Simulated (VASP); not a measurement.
# AgF (Pm-3m) in VASP: a series of runs

Aim: see how the results for AgF move with the level of theory and the settings. Levels: PBE, r2SCAN. Tasks: single point.

Everything below comes from runs of VASP 6.6.1. Logs are shortened: lines on timing, memory, paths and dates and some standing lists are left out, and cuts for length are marked.

## 1. The cell of the first run

It takes space group Pm-3m (No. 221, cubic). The conventional cell has a = 2.976 Å, b = 2.976 Å, c = 2.976 Å, α = 90.00°, β = 90.00°, γ = 90.00°. Within 3.4 Å of Ag (site symmetry m-3m) lie 8 F at 2.58 Å and 6 Ag at 2.98 Å. Within 3.4 Å of F (site symmetry m-3m) lie 8 Ag at 2.58 Å and 6 F at 2.98 Å.

## 2. Single point, PBE

Contents of INCAR:

```
  PREC = Accurate
  ENCUT = 600
  EDIFF = 1E-6
  ISMEAR = -1
  SIGMA = 0.02
  LREAL = False
  LASPH = True
  NELM = 120
  ALGO = Normal
  ISIF = 2
  LWAVE = False
  LCHARG = True
  GGA = PE
  LELF = True
  LVHAR = True
  NBANDS = 16
  GGA_COMPAT = False
```

Contents of KPOINTS:

```
Automatic mesh
0
Gamma
  6 6 6
```

Contents of POSCAR:

```
AgF
1.0
    2.9756423326      0.0000000000      0.0000000000
    0.0000000000      2.9756423326      0.0000000000
    0.0000000000      0.0000000000      2.9756423326
Ag F
1 1
Direct
    0.0000000000      0.0000000000      0.0000000000
    0.5000000000      0.5000000000      0.5000000000
```

Potentials or basis: VASP PAW PBE potentials, release 64 (Ag, F).

Launch:

```console
$ cat potpaw_PBE.64/Ag/POTCAR potpaw_PBE.64/F/POTCAR > POTCAR
$ mpirun -np 1 vasp_std > vasp.out
```

OUTCAR:

```text
PREC = Accurate
   ENCUT = 600
   EDIFF = 1E-6
   ISMEAR = -1
   LREAL = False
   LASPH = True
   NELM = 120
   ISIF = 2
   GGA = PE

 ion  position               nearest neighbor table
   1  0.000  0.000  0.000-   2 2.58   2 2.58   2 2.58   2 2.58   2 2.58   2 2.58   2 2.58   2 2.58

   2  0.500  0.500  0.500-   1 2.58   1 2.58   1 2.58   1 2.58   1 2.58   1 2.58   1 2.58   1 2.58

  LATTYP: Found a simple cubic cell.
 ALAT       =     2.9756423326

  Lattice vectors:

 A1 = (   2.9756423326,   0.0000000000,   0.0000000000)
 A2 = (   0.0000000000,   2.9756423326,   0.0000000000)
 A3 = (   0.0000000000,   0.0000000000,   2.9756423326)

Analysis of symmetry for initial positions (statically):
=====================================================================
 Subroutine PRICEL returns:
 Original cell was already a primitive cell.

 Routine SETGRP: Setting up the symmetry group for a
 simple cubic supercell.

 Subroutine GETGRP returns: Found 48 space group operations
 (whereof 48 operations were pure point group operations)
 out of a pool of 48 trial point group operations.

The static configuration has the point symmetry O_h .

Analysis of symmetry for dynamics (positions and initial velocities):
=====================================================================
 Subroutine PRICEL returns:
 Original cell was already a primitive cell.

 Routine SETGRP: Setting up the symmetry group for a
 simple cubic supercell.

 Subroutine GETGRP returns: Found 48 space group operations
 (whereof 48 operations were pure point group operations)
 out of a pool of 48 trial point group operations.

The dynamic configuration has the point symmetry O_h .

 Subroutine INISYM returns: Found 48 space group operations
 (whereof 48 operations are pure point group operations),
 and found     1 'primitive' translations

----------------------------------------------------------------------------------------

                                     Primitive cell

  volume of cell :      26.3477

  direct lattice vectors                    reciprocal lattice vectors
     2.975642333  0.000000000  0.000000000     0.336061895  0.000000000  0.000000000
     0.000000000  2.975642333  0.000000000     0.000000000  0.336061895  0.000000000
     0.000000000  0.000000000  2.975642333     0.000000000  0.000000000  0.336061895

  length of vectors
     2.975642333  2.975642333  2.975642333     0.336061895  0.336061895  0.336061895

  position of ions in fractional coordinates (direct lattice)
[... 74 lines left out ...]
   EDIFF  = 0.1E-05   stopping-criterion for ELM
   LREAL  =      F    real-space projection
   EDIFFG = 0.1E-04   stopping-criterion for IOM
   NSW    =      0    number of steps for IOM
   IBRION =     -1    ionic relax: 0-MD 1-quasi-New 2-CG
   NFREE  =      0    steps in history (QN), initial steepest desc. (CG)
   ISIF   =      2    stress and relaxation
   ISYM   =      2    0-nonsym 1-usesym 2-fastsym
   POTIM  = 0.5000    time-step for ionic-motion
   TEBEG  =    0.0;   TEEND  =   0.0 temperature during run
   PSTRESS=    0.0 pullay stress
   NELECT =      18.0000    total number of electrons
   NUPDOWN=      -1.0000    fix difference up-down
   EMIN   =  10.00;   EMAX   =-10.00  energy-range for DOS
   EFERMI =   0.00;   METHOD = LEGACY
   ISMEAR =    -1;   SIGMA  =   0.02  broadening in eV -4-tet -1-fermi 0-gaus
   EFERMI_NEDOS =   21; number of points for ismear=-14 and -15
   IALGO  =     38    algorithm
   IMIX   =      4    mixing-type and parameters
     AMIX     =   0.40;   BMIX     =  1.00
     AMIX_MAG =   1.60;   BMIX_MAG =  1.00
  volume/ion in A,a.u.               =      13.17        88.90
  Fermi-wavevector in a.u.,A,eV,Ry     =   1.441844  2.724690 28.285343  2.078914
  Thomas-Fermi vector in A             =   2.560431
   LORBIT       =      0    0 simple, 1 ext, 2 COOP (PROOUT), +10 PAW based schemes
   GGA     = PE    functional components
   LHFCALC =     F    Hartree Fock is set to
   AEXX    =    0.0000 exact exchange contribution
   IVDW    =     0    specifies the selected vdW correction
   LEPSILON=     F    determine dielectric tensor
   LRPA    =     F    only Hartree local field effects (RPA)
 non-spin polarized calculation
  energy-cutoff  :      600.00
  volume of cell :       26.35
 maximum number of plane-waves:       912
 NGX is ok and might be reduce to    24
   NGX = 11   NGY = 11   NGZ = 11

 number of electron      18.0000003 magnetization

 Free energy of the ion-electron system (eV)
  ---------------------------------------------------
  ext. energy  EPLUGINS =         0.00000000
  ---------------------------------------------------
  free energy    TOTEN  =        -6.34883045 eV

  energy without entropy =       -6.34831568  energy(sigma->0) =       -6.34857307

 E-fermi :   4.0234     XC(G=0): -11.4787

 val. band max:        4.0029583752   @ k =   0.5000   0.5000   0.5000
 cond. band min:       4.5958082902   @ k =   0.1667   0.0000   0.0000
 fundamental gap:      0.5928499150
 Fermi energy:         4.0233922862

 k-point     1 :       0.0000    0.0000    0.0000
  band No.  band energies     occupation
      1     -17.7607      2.00000
      2       1.1631      2.00000
      3       1.1631      2.00000
      4       1.3840      2.00000
      5       1.3840      2.00000
      6       1.3840      2.00000
[... 357 lines left out ...]
      3      -0.9280      2.00000
      4      -0.9280      2.00000
      5       3.7526      2.00000
      6       3.7526      2.00000
[... 8 lines left out ...]
     15      22.5785      0.00000
     16      22.5785      0.00000

------------------------ aborting loop because EDIFF is reached ----------------------------------------

  FORCE on cell =-STRESS in cart. coord.  units (eV):
  Direction    XX          YY          ZZ          XY          YZ          ZX
  --------------------------------------------------------------------------------------
  -------------------------------------------------------------------------------------
  Total        0.7775263      0.7775263      0.7775263      0.0000000      0.0000000      0.0000000
  in kB       47.2806540     47.2806540     47.2806540      0.0000000      0.0000000      0.0000000
  external PRESSURE =      47.2806540 kB  Pullay stress =       0.0000000 kB

 VOLUME and BASIS-vectors are now :
 -----------------------------------------------------------------------------
  energy-cutoff  :      600.00
  volume of cell :       26.35
      direct lattice vectors                 reciprocal lattice vectors
     2.975642333  0.000000000  0.000000000     0.336061895  0.000000000  0.000000000
     0.000000000  2.975642333  0.000000000     0.000000000  0.336061895  0.000000000
     0.000000000  0.000000000  2.975642333     0.000000000  0.000000000  0.336061895

 POSITION                                       TOTAL-FORCE (eV/Angst)
 -----------------------------------------------------------------------------------
      0.00000      0.00000      0.00000         0.000000      0.000000      0.000000
      1.48782      1.48782      1.48782         0.000000      0.000000      0.000000
 -----------------------------------------------------------------------------------
    total drift:                                0.000000      0.000000     -0.000000

  FREE ENERGIE OF THE ION-ELECTRON SYSTEM (eV)
  ---------------------------------------------------
  free  energy   TOTEN  =        -6.3488304491 eV

  energy  without entropy=       -6.3483156840  energy(sigma->0) =       -6.34857307
```

Wall time 12 s (1 thread of Intel Xeon 8259CL, shared host); peak memory 0.14 GiB.

What came out:

| Quantity | Value |
| --- | --- |
| Free energy | -6.3488 eV |
| Pressure | 4.7 GPa |
| Band gap on the k mesh | zero (band 9 reaches 4.00 eV, above the bottom of band 10 at 3.44 eV) |

## 3. Single point, PBE

Contents of INCAR:

```
SYSTEM = AgF
PREC = Accurate ; ENCUT = 600
EDIFF = 1E-6 ; ISMEAR = -1
SIGMA = 0.02 ; LREAL = .False.
LASPH = .True. ; NELM = 120
ALGO = Normal ; ISIF = 2
LWAVE = .False. ; LCHARG = .False.
GGA = PE ; NBANDS = 16
GGA_COMPAT = .False.
```

Contents of KPOINTS:

```
regular mesh
0
Gamma
  6 6 6
  0 0 0
```

POSCAR is that of step 2.

Potentials or basis: VASP PAW PBE potentials, release 64 (Ag, F).

Launch:

```console
$ cat potpaw_PBE.64/Ag/POTCAR potpaw_PBE.64/F/POTCAR > POTCAR
$ mpirun -np 1 vasp_std > vasp.out
```

Wall time 11 s (1 thread of Intel Xeon 8259CL, shared host); peak memory 0.14 GiB.

It converged, with:

| Quantity | Value |
| --- | --- |
| Free energy | -6.3488 eV |
| Pressure | 4.7 GPa |
| Band gap on the k mesh | zero (band 9 reaches 4.00 eV, above the bottom of band 10 at 3.44 eV) |

Levels at points of the mesh, in eV from the Fermi level:
| k point | band 6 | band 7 | band 8 | band 9 | band 10 | band 11 | band 12 | band 13 |
| --- | --- | --- | --- | --- | --- | --- | --- | --- |
| (0.00, 0.00, 0.00) | -2.64 | -0.83 | -0.83 | -0.83 | -0.59 | 16.87 | 16.87 | 16.96 |
| (0.50, 0.00, 0.00) | -0.76 | -0.73 | -0.25 | -0.25 | 5.29 | 5.73 | 16.06 | 16.99 |
| (0.50, 0.50, 0.00) | -2.08 | -1.37 | -1.37 | -0.31 | 6.72 | 9.14 | 9.14 | 15.72 |
| (0.50, 0.50, 0.50) | -0.27 | -0.02 | -0.02 | -0.02 | 8.38 | 8.38 | 8.38 | 12.63 |

## 4. Single point, r2SCAN

POSCAR is that of step 3.

Contents of INCAR.step1:

```
SYSTEM = AgF
PREC     = Accurate       ! precision mode
ENCUT    = 660            ! plane-wave cutoff, eV
ISMEAR   = -1             ! smearing method
SIGMA    = 0.02           ! smearing width, eV
LREAL    = .False.        ! projectors in reciprocal space
LASPH    = .True.         ! aspherical terms in the spheres
NELM     = 120            ! most SCF steps
NBANDS   = 16             ! bands
GGA      = PE             ! functional
ALGO     = Normal         ! electronic algorithm
EDIFF    = 1E-5           ! SCF threshold, eV
LWAVE    = .True.         ! write WAVECAR
LCHARG   = .False.        ! write CHGCAR
GGA_COMPAT= .False.
```

Contents of INCAR.step2:

```
SYSTEM = AgF
PREC     = Accurate       ! precision mode
ENCUT    = 660            ! plane-wave cutoff, eV
EDIFF    = 1E-6           ! SCF threshold, eV
ISMEAR   = -1             ! smearing method
SIGMA    = 0.02           ! smearing width, eV
LREAL    = .False.        ! projectors in reciprocal space
LASPH    = .True.         ! aspherical terms in the spheres
NELM     = 120            ! most SCF steps
ALGO     = Normal         ! electronic algorithm
ISIF     = 2              ! what is computed and relaxed
LWAVE    = .False.        ! write WAVECAR
LCHARG   = .False.        ! write CHGCAR
METAGGA  = R2SCAN         ! meta-GGA
LMIXTAU  = .True.       
NBANDS   = 16             ! bands
ISTART   = 1            
GGA_COMPAT= .False.
```

Contents of KPOINTS:

```
Automatic mesh
0
Gamma
  6 6 6
  0 0 0
```

Launch:

```console
$ cat potpaw_PBE.64/Ag/POTCAR potpaw_PBE.64/F/POTCAR > POTCAR
$ cp INCAR.step1 INCAR
$ mpirun -np 1 vasp_std > vasp.out
$ cp INCAR.step2 INCAR
$ mpirun -np 1 vasp_std > vasp.out
```

Run time: 90 s. Hardware: 1 thread of Intel Xeon 8259CL, shared host; peak memory 0.17 GiB.

Results (log left out):

- Free energy: -26.7376 eV
- Pressure: 0.0 GPa
- Band gap on the k mesh: zero (band 9 reaches 3.63 eV, above the bottom of band 10 at 3.60 eV)

Levels at points of the mesh, in eV from the Fermi level:
```tsv
k point	band 6	band 7	band 8	band 9	band 10	band 11	band 12	band 13
(0.00, 0.00, 0.00)	-2.78	-0.81	-0.81	-0.81	-0.05	17.65	17.65	18.00
(0.50, 0.00, 0.00)	-0.74	-0.73	-0.26	-0.26	5.99	6.29	16.91	17.96
(0.50, 0.50, 0.00)	-2.04	-1.35	-1.35	-0.29	7.34	9.92	9.92	16.52
(0.50, 0.50, 0.50)	-0.25	-0.02	-0.02	-0.02	9.14	9.14	9.14	13.41
```

Caveat: the PAW data sets were made with another functional, which shifts forces and pressure a little.
